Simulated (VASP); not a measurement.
A 63-atom supercell of MgO (rock salt) holds Li on the Mg site with a neighbouring O vacancy in charge state +0. It is relaxed twice, with the total moment held at 1 and at 3 μB. Calculation: PBE GGA, VASP's PBE PAW potentials (set 64) (plane waves; VASP). Numerical set-up: PREC = Normal, LREAL = Auto, ISYM = 0, EDIFF = 1E-5, 400 eV cut-off, 1×1×1 Γ-centred mesh, Gaussian smearing of 0.050 eV, potentials Mg O Li.

The supercell is sampled at Γ alone, which is coarse: total energies, pressure and levels can be off, energies of defects by several tenths of an eV.

### Question
Which spin state lies lower, and by how much?

### Answer
The state with 1 μB lies lower, by 4.98 eV. The 3 μB state isn't a high-spin state of the defect itself: it lifts an electron from the host's valence band to its conduction band, and the added moment spreads over the whole cell. The difference thus mostly reflects the host's PBE gap.

The cell is a supercell with a defect, built from MgO (rock salt).
